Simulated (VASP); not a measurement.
Given:

```
CELL_PARAMETERS angstrom
      0.00000     3.28233     3.28233
      3.28233     0.00000     3.28233
      3.28233     3.28233     0.00000
ATOMIC_POSITIONS crystal
  Sn 0.00000 0.00000 0.00000
  Sn 0.25000 0.25000 0.25000
```

Method: r2SCAN meta-GGA, VASP's PBE PAW potentials (set 64) (plane waves; VASP 6.6.1). Run with 480 eV cut-off, 10×10×10 Γ-centred mesh, first-order Methfessel-Paxton smearing of 0.10 eV, potentials Sn_d.

Energy and stress use the plane-wave basis of the starting cell.

### Question
The ions, cell shape and volume at an external pressure of 5.0 GPa are relaxed. Which structure does the run end with?

### Answer

```
CELL_PARAMETERS angstrom
      0.00000     3.18333     3.18333
      3.18333     0.00000     3.18333
      3.18333     3.18333     0.00000
ATOMIC_POSITIONS crystal
  Sn 0.00000 0.00000 0.00000
  Sn 0.25000 0.25000 0.25000
```
Space group Fd-3m (227), at a tolerance of 0.03 Å.

### Question
How do energy and volume change from the first to the last step?

### Answer
The energy (σ→0) changes by +44.2 meV/atom and the volume by -8.8 %, in 5 ionic steps.

```csv
step,E(σ→0) (eV),max force (eV/Å),pressure (GPa),volume (Å³)
1,-49.4930,0.000,0.01,70.73
2,-49.1937,0.000,10.50,60.04
3,-49.4050,0.000,4.94,64.53
4,-49.4013,0.000,5.06,64.41
5,-49.4046,0.000,4.96,64.52
```

The material is Sn in the diamond structure, grey tin, stable below 13 °C at ambient pressure. This run relaxes it under an external pressure of 5 GPa, where the denser white tin is the stable form, so the result is a compressed metastable phase. Symmetry was kept, so distortions that lower it aren't found.
